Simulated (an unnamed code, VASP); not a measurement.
# Cross-check of HfTe2 between VASP and the unnamed code, part 2 of 2

Wanted: the spread between two codes on one cell, functional and k mesh. The cell is taken from a series of runs on this material, whose earlier steps may have relaxed, scaled, displaced or heated it; both programs get it as it stands.

VASP 6.6.1 and the unnamed code.

So far: The structure; VASP: zone-centre phonons, LDA.

**3. The unnamed code: zone-centre phonons, LDA**

Level of this step: the unnamed code beside VASP: Kohn-Sham DFT, plane waves, LDA (unnamed code).

The unnamed code runs on its PAW soft_1 files.

The same cell, functional (in two slightly different forms), mesh and smearing now go to the unnamed code, which takes its cutoff from its data sets.

File input.yaml:

```yaml
crystal:
  lattice:
    - [3.8019208911, 0.0, 0.0]
    - [-1.9009604455, 3.3254856756, 0.0]
    - [0.0, 0.0, 31.0]
  atoms:
    - { symbol: Hf, position: [0.3341755933, 0.6683511865, 0.3225806452] }
    - { symbol: Te, position: [0.6662455367, 0.3324910734, 0.3814473884] }
    - { symbol: Te, position: [0.6662455367, 0.3324910734, 0.2637139019] }
  periodic: [true, true, false]
kpoints:
  mp_grid: { grid: [12, 12, 1] }
hamiltonian:
  xc: lda
  pseudopotentials: { kind: paw, paw: { folder: soft_1 }, xc_functional: pbe }
scf:
  occupations: { method: gaussian, width: 0.02 }
output:
  eigenvalues: true
phonons:
  method: dfpt
```

Launch:

```bash
> dft run input.yaml --threads 4 --pin off --max-ram 16384MiB --backend cpu --events-out ev --progress --plain --runs-dir out
```

Numbers of over 12 decimals in the logs are rounded to 6 here.

Output:

```text
Warning: crystal.symmetry: narrowed to the stabiliser of the run's FFT grids — unitary ops 4 → 2. A phonons.method: dfpt run fills in the rows of the dynamical matrix that it does not solve by its symmetry operations, which is exact only for operations that map its FFT grids onto themselves: filled in by any other, the frequencies could depend on the order in which like atoms are typed, or, by more than the grids' own error, on where the crystal sits among the grids' points. Excluded: 2 operations. The run can therefore solve more perturbations, solve them on more k-points, or both, and cost more. [rest of the remark cut]
Engine: dft, aarch64-unknown-linux-gnu
Pseudopotentials: kind: paw
Pseudopotential: Hf, paw, valence charge 26, recommended cutoff 420 eV (normal), soft_1/Hf.paw
Pseudopotential: Te, paw, valence charge 16, recommended cutoff 420 eV (normal), soft_1/Te.paw
Functional definition: SPW92
  exchange = slater_x
  correlation = pw_c
Crystal: 3 atoms, lattice volume = 391.940 Å³
Basis set: ecut = 420 eV, 7659 PW (Γ), exchange–correlation on 54×54×432 points (8 copies of the dense FFT grid, shifted against one another)
Bands: 35, of which v1, the nominal top of the filled ones, is band 29 counted from 1 (28 counted from 0)
Symmetry: 4 space group operations
k-points: 43 of 144 (irreducible under 2 space group operations, time reversal used)
Non-local potential: Hf, projectors of the file, l = 0: 3, l = 1: 2, l = 2: 2, l = 3: 3
Non-local potential: Te, projectors of the file, l = 0: 2, l = 1: 2, l = 2: 2, l = 3: 1
PAW form: soft (Blöchl's): semilocal exchange-correlation on the pseudo side does not see the compensation charge
PAW frozen core: Hf, regenerated for the run's functional, and the local potential with it (the file was generated under x = pbe(κ = 0.804, μ = 0.219515), c = pbe(β = 0.066725))
PAW frozen core: Te, regenerated for the run's functional, and the local potential with it (the file was generated under x = pbe(κ = 0.804, μ = 0.219515), c = pbe(β = 0.066725))
PAW one-centre angular grid: Hf, 590 points (default); XC on 64 Gauss nodes
PAW one-centre angular grid: Te, 590 points (default); XC on 64 Gauss nodes
Initial density: superposition of atomic densities (neutral atoms: chi_scale 0, normalization atom)
Initial wavefunctions: pseudopotential atomic-orbital guess
Functional: x = slater, c = lda
iter 1 solved again at ethr=1.92e-3 eV; its pass at ethr=3.10e-3 eV (dr2=1.12e0 eV) is discarded
SCF iter   1: F=—  HF=-29134.205222 eV  |F-HF|=—  |Δ(HF+E_count)|=         —  Δρ=1.40e-2  dr2=1.12e0  ethr=1.92e-3  ⟨swp⟩=1.7  Hψ=11809  notcnv=0
preconditioner: auto → Resta (q_TF=auto, 1.984 Å⁻¹)  ε∞=1.9  [insulator: Δε(μ)=0.370 eV  Ē_g=11.140 eV  σ=0.020 eV  W_gap=1.00  n_scr=48 (ndim 8)  ℏωp=10.3 eV  f_vac=0.750  D(μ)=0.00/eV (n_scr^D=0)  ε∞_Penn≈1.9  vacuum switching on, ρ_ref=9.0e-3 e/Å³]
SCF iter   2: F=—  HF=-29133.882060 eV  |F-HF|=—  |Δ(HF+E_count)|=   3.23e-1  Δρ=6.20e-3  dr2=1.59e-1  ethr=1.92e-3  ⟨swp⟩=3.7  Hψ=2787  notcnv=0  defer=3
SCF iter   3: F=—  HF=-29133.871099 eV  |F-HF|=—  |Δ(HF+E_count)|=   1.10e-2  Δρ=3.16e-3  dr2=1.49e-1  ethr=2.73e-4  ⟨swp⟩=5.4  Hψ=4079  notcnv=0  defer=3
SCF iter   4: F=—  HF=-29133.847984 eV  |F-HF|=—  |Δ(HF+E_count)|=   2.31e-2  Δρ=1.46e-3  dr2=1.38e-2  ethr=2.57e-4  ⟨swp⟩=4.8  Hψ=3087  notcnv=0  defer=14
SCF iter   5: F=—  HF=-29133.846378 eV  |F-HF|=—  |Δ(HF+E_count)|=   1.61e-3  Δρ=4.04e-4  dr2=4.42e-4  ethr=2.38e-5  ⟨swp⟩=3.1  Hψ=2761  notcnv=0  defer=30
SCF iter   6: F=—  HF=-29133.846432 eV  |F-HF|=—  |Δ(HF+E_count)|=   5.37e-5  Δρ=1.59e-4  dr2=5.83e-5  ethr=7.62e-7  ⟨swp⟩=3.3  Hψ=3241  notcnv=0  defer=30
SCF iter   7: F=—  HF=-29133.846428 eV  |F-HF|=—  |Δ(HF+E_count)|=   3.41e-6  Δρ=9.73e-5  dr2=2.91e-5  ethr=1.01e-7  ⟨swp⟩=3.1  Hψ=3279  notcnv=0  defer=30
SCF iter   8: F=—  HF=-29133.846414 eV  |F-HF|=—  |Δ(HF+E_count)|=   1.39e-5  Δρ=3.70e-5  dr2=4.06e-6  ethr=5.01e-8  ⟨swp⟩=2.8  Hψ=3016  notcnv=0  defer=30
SCF iter   9: F=—  HF=-29133.846494 eV  |F-HF|=—  |Δ(HF+E_count)|=   7.98e-5  Δρ=4.88e-6  dr2=1.12e-7  ethr=7.01e-9  ⟨swp⟩=3.0  Hψ=3108  notcnv=0  defer=30
SCF iter  10: F=—  HF=-29133.846494 eV  |F-HF|=—  |Δ(HF+E_count)|=   2.85e-8  Δρ=2.23e-6  dr2=2.27e-8  ethr=1.93e-10  ⟨swp⟩=3.4  Hψ=3448  notcnv=0  defer=30
SCF iter  11: F=—  HF=-29133.846494 eV  |F-HF|=—  |Δ(HF+E_count)|=   5.87e-9  Δρ=5.25e-7  dr2=2.05e-9  ethr=3.91e-11  ⟨swp⟩=3.0  Hψ=3051  notcnv=0  defer=30
SCF iter  12: F=—  HF=-29133.846494 eV  |F-HF|=—  |Δ(HF+E_count)|=  4.80e-10  Δρ=2.40e-7  dr2=6.87e-10  ethr=3.53e-12  ⟨swp⟩=3.8  Hψ=3506  notcnv=0  defer=30
SCF iter  13: F=—  HF=-29133.846494 eV  |F-HF|=—  |Δ(HF+E_count)|=  6.18e-11  Δρ=8.95e-8  dr2=9.37e-11  ethr=1.18e-12  ⟨swp⟩=3.2  Hψ=2821  notcnv=0  defer=30
SCF iter  14: F=-29133.846494 eV  HF=-29133.846494 eV  |F-HF|=7.28e-12  |Δ(HF+E_count)|=  3.27e-11  Δρ=2.69e-8  dr2=3.42e-12  ethr=1.00e-12  ⟨swp⟩=15.3  Hψ=11507  notcnv=0
SCF 1 converged in 14 iterations: F = -29133.846494 eV  dr2 = 3.42e-12
  Residual-converged pass: ⟨swp⟩=1.2  Hψ=1689  notcnv=0  max |occ|·‖R‖ = 7.0e-9 eV (tolerance 1.0e-8 eV)  dr2=3.42e-12  dr2_onsite=1.40e-12  max |Δocc| = 5.3e-15
  greatest PAW one-centre occupation: 0.999 electrons in one spin orbital (limit 2), on the Te atom at site 2 (counted from 0), in its partial waves of l = 2
DFPT response loops at Γ: preconditioner auto → none (partly filled bands, converged f_vac=0.755); β = 0.50; Broyden in place of MSR1
SCF converged after 14 iterations
Free energy (F): -29133.846494 eV
Harris-Foulkes:  -29133.846494 eV  (|F-HF|=7.28e-12)
Internal energy: -29133.846494 eV  (E = F + TS)
E sigma→0 (E₀):  -29133.846494 eV
Entropy (-TS):   -0.000000 eV (-0.000 meV/atom)
Fermi energy:    -5.500674 eV
--- Per-component energies (eV) ---
  E_band       = -1584.369067
  E_kinetic    = 756.082603
  E_local      = -157053.079729  (includes V_loc(G=0)·N_el)
  E_nonlocal   = 218.026223
  E_hartree    = 77910.454399
  E_xc         = -507.527250
  E_vxc        = -459.152331  (∫ρ·V_xc dr)
  E_paw        = -16494.369592  (= ΣΔE_a)
  E_vpaw       = -867.154556  (= ΣTr[D̂ρ^β])
  E_aug_tail   = 0.000264  (compensation charges beyond the density's cutoff)
  E_ewald      = 66032.752217
  E_core_change = 3.814372  (= ΣΔE_core)
  E_smearing   = -0.000000  (= −TS)
  E_closure    = 0.000000  (closes the sum)
  Σ components = -29133.846494   (vs F -29133.846494, Δ=0.00e0)
--- Band table (eV; the first three rows and the last of 43) ---
  k-point 0: bands = [... 25 lower, -6.5376, -6.5161, -5.6352, -5.5509, -4.3031, -2.1399, -2.1272, -2.0159, ... 2 higher]
  k-point 1: bands = [... 25 lower, -6.6281, -6.4862, -5.7528, -5.6997, -4.3600, -2.3337, -2.2802, -2.0111, ... 2 higher]
  k-point 2: bands = [... 25 lower, -7.0069, -6.3490, -6.0452, -6.0186, -4.5979, -2.6413, -2.3368, -2.2309, ... 2 higher]
  k-point 42: bands = [... 25 lower, -8.2938, -7.6571, -7.5826, -6.2326, -4.7927, -2.6443, -2.1831, -1.8517, ... 2 higher]
--- Phonons (Γ-DFPT): 9 representative perturbations + reference, on 43 of 144 k-points (Σ response iterations 39) ---
  ASR residual: 1.791e-4 → 0.000e0 eV/Å²; symmetrization residual: 4.521e-5 eV/Å²
  The last average, over the group as it would stand without the narrowing to the FFT grids, took up to 1.037e-5 eV/Å² of the zone centre's force constants
  ASR residual per site (eV/Å²): 9.43e-5 1.79e-4 1.58e-4
  Γ frequencies (cm⁻¹): 0.00 0.00 0.00 57.12 59.95 123.42 128.76 159.89 181.22
  non-analytic LO–TO correction: not included (Born effective charges unavailable; polar crystals: no LO–TO splitting at Γ)
```

The job ended after 2.9 min (4 threads of Arm Neoverse V2, shared host; peak memory 2 GiB).

In the SCF lines HF is the Harris–Foulkes energy and dr2 the Hartree energy of the density residual, in eV; the loop may stop once dr2 is under the threshold and the program's other checks hold. Hψ counts applications of the Hamiltonian.

**4. Side by side**

Known differences besides the potentials themselves: the unnamed code cuts the interaction across the vacuum, VASP repeats the sheet without a dipole correction; the data sets hold 58 valence electrons in the unnamed code (on its PAW soft_1 files) and 22 in VASP; the cutoff is 420 eV in the unnamed code and 500 eV in VASP; VASP's log shows a relativistic correction to its local exchange, the unnamed code's none. Total energies have different zeros and are not compared.

The two programs side by side:

| quantity | unnamed code | VASP | difference |
| --- | --- | --- | --- |
| optical mode 1 (cm⁻¹) | 57.1 | 56.6 | +0.87 % |
| optical mode 2 (cm⁻¹) | 60.0 | 59.5 | +0.73 % |
| optical mode 3 (cm⁻¹) | 123.4 | 123.5 | -0.09 % |
| optical mode 4 (cm⁻¹) | 128.8 | 129.0 | -0.15 % |
| optical mode 5 (cm⁻¹) | 159.9 | 160.6 | -0.45 % |
| optical mode 6 (cm⁻¹) | 181.2 | 180.5 | +0.39 % |

Modes are paired by rising frequency, not by their patterns, so a pair may set unlike modes beside each other; they are those without the splitting of longitudinal modes. Where the cell holds vacuum, a pressure given here is an average over it and none of the material.

**5. What came out**

```yaml
r_m_s_difference_of_the_optical_zone_centre_modes_each_program_s_sorted_by_frequency_zone_centre_phonons_lda: 0.50 cm⁻¹
difference_in_optical_mode_1_zone_centre_phonons_lda: +0.9 %
```

In words: The r.m.s. difference of the optical zone-centre modes, each program's sorted by frequency is 0.50 cm⁻¹ (zone-centre phonons, LDA). The data sets hold unlike numbers of valence electrons (58 in the unnamed code and 22 in VASP), so part of the differences may come from the potentials. Among the rows given in per cent, the largest difference of the zone-centre phonons, LDA pair is in optical mode 1, +0.9 %. Such differences can come from data sets, numerical settings and the points named under the comparisons, not from the functional's error against experiment.

[Lines on the potential files, build, host, timing and source positions are cut from VASP's logs without a mark.]

[Logs are printed without paths, hosts, clocks, repeated set-up lines and the standing remarks that a program may print on its own settings, such as how far it seeks lower states.]

[Hosts, paths, dates, database ids (printed as entryN), source tags and the programs' standing remarks are cut or masked in the printed files.]

[VASP runs that did not converge can be left out without a line of their own.]
